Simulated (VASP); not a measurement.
Given:

```xyz
2
Lattice="0.0000 3.2083 3.2083 3.2083 0.0000 3.2083 3.2083 3.2083 0.0000" Properties=species:S:1:pos:R:3 pbc="T T T"
Sn     0.0000     0.0000     0.0000
Sn     1.6042     1.6042     1.6042
```

All values below come from vdW-DF-cx, VASP's PBE PAW potentials (set 64) (plane waves; VASP). Numerical set-up: 520 eV cut-off, 10×10×10 Γ-centred mesh, first-order Methfessel-Paxton smearing of 0.10 eV, potentials Sn_d.

Unless said otherwise, spin-orbit coupling is left out, though it shifts the bands of the heavy elements here.

**Question.** What does the run give for the energy per atom (σ→0), pressure, band gap (on the k-mesh) with the smallest direct gap where there is one?

**Answer.** 
- band gap (on the k-mesh) = none (metal, semimetal or under 0.01 eV)
- energy per atom (σ→0) = -0.719 eV/atom
- pressure = 2.92 GPa

Total energies compare only between runs with the same potentials, cut-off and functional.

The compound is Sn in the diamond structure, grey tin, stable below 13 °C. This cell is one point of a volume scan, at 0.94 of the reference volume.
